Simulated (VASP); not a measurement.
OSZICAR of a VASP run on Al₃₆N₃₅:

File OSZICAR:
```
       N       E                     dE             d eps       ncg     rms          rms(c)
DAV:   1    -0.621809947451E+03   -0.62181E+03   -0.17473E+01   873   0.845E+00    0.489E+01
DAV:   2    -0.621935842531E+03   -0.12590E+00   -0.47064E-01   792   0.164E+00    0.340E+01
DAV:   3    -0.621918626698E+03    0.17216E-01   -0.18048E-02   846   0.305E-01    0.215E+01
DAV:   4    -0.621910927140E+03    0.76996E-02   -0.40311E-03   810   0.136E-01    0.128E+01
DAV:   5    -0.621908635476E+03    0.22917E-02   -0.11396E-03   810   0.738E-02    0.746E+00
DAV:   6    -0.621907859778E+03    0.77570E-03   -0.26826E-04   828   0.414E-02    0.432E+00
DAV:   7    -0.621907611699E+03    0.24808E-03   -0.89565E-05   801   0.249E-02    0.249E+00
DAV:   8    -0.621907536755E+03    0.74944E-04   -0.28987E-05   585   0.149E-02    0.145E+00
DAV:   9    -0.621907516440E+03    0.20315E-04   -0.15815E-05   486   0.112E-02    0.837E-01
DAV:  10    -0.621907512829E+03    0.36110E-05   -0.65511E-06   450   0.674E-03
   1 F= -.62190751E+03 E0= -.62190751E+03  d E =-.156196E-12  mag=     3.0000
```

### Question
Which electronic solver shows in the log?

### Answer
It is blocked Davidson (ALGO = Normal, or the opening steps of other solvers). The INCAR had ALGO = Normal.

### Question
How was spin treated?

### Answer
Collinear spin (ISPIN = 2): the summary line carries one mag value, 3.00 μB in the cell.

### Question
Can the final energy be trusted as converged?

### Answer
The run converged. It stopped with EDIFF = 1E-5, NELM = 50 (HSE06 screened hybrid, plane waves, VASP's PBE PAW potentials (set 64)).  The cell is charged, with a uniform compensating background. The supercell is sampled at Γ alone, which is coarse: total energies, pressure and levels can be off, energies of defects by several tenths of an eV.

The cell is a supercell with a defect, built from AlN (wurtzite): vac_N, charge +2. The cell's shape comes from a PBE relaxation. The total moment is imposed (NUPDOWN), so this need not be the lowest spin state.
